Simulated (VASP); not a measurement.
Write the native input for VASP 6.6.1 that does the following.

| Property | Result |
| --- | --- |
| Task | single point |
| Functional | PBE |
| Dispersion | D3(BJ) |
| Potentials or basis | VASP PAW PBE potentials, release 64 (Nb_sv, S, Te) |
| Cutoff | 520 eV |
| k mesh | 15 × 15 × 1 |
| Occupations | gaussian, width 0.1 eV |
| Spin | no spin polarisation |
| Dipole correction | yes |
| Further INCAR settings | ALGO = Fast; EDIFF = 1e-06; NBANDS = 20 |

The structure of NbTeS lies in POSCAR:

```
NbTeS
1.0
    3.4882744313      0.0000000000      0.0000000000
   -1.7441372156      3.0209342728      0.0000000000
    0.0000000000      0.0000000000     32.0000000000
Nb S Te
1 1 1
Direct
    0.0000000000      0.0000000000      0.5057405289
    0.3333333333      0.6666666667      0.5498740074
    0.3333333333      0.6666666667      0.4443854637
```

The cell was built by a generator and needn't be a form met in nature.

These files were run (other wordings do the same):

INCAR

```
ALGO = Fast
DIPOL = 0.5 0.5 0.500
EDIFF = 1E-6
ENCUT = 520
GGA = PE
IDIPOL = 3
ISIF = 2
ISMEAR = 0
IVDW = 12
LASPH = T
LCHARG = F
LDIPOL = T
LREAL = F
LWAVE = F
NBANDS = 20
NELM = 60
PREC = Accurate
SIGMA = 0.1
```

KPOINTS

```
k-points
0
Gamma
  15 15 1
```

Potentials or basis: VASP PAW PBE potentials, release 64 (Nb_sv, S, Te).

Run with:

```bash
$ cat potpaw_PBE.64/Nb_sv/POTCAR potpaw_PBE.64/S/POTCAR potpaw_PBE.64/Te/POTCAR > POTCAR
$ mpirun -np 1 vasp_std > vasp.out
```

Results of the run:

The largest force is 0.014 eV/Å. The band gap on the k mesh is none (metal or under the smearing width) and the dispersion energy per atom is -0.347 eV.

Run time: 11 min on 1 thread of Intel(R) Xeon(R) Platinum 8375C CPU @ 2.90GHz (Ice Lake), with other jobs on the host, peak memory 0.58 GiB.
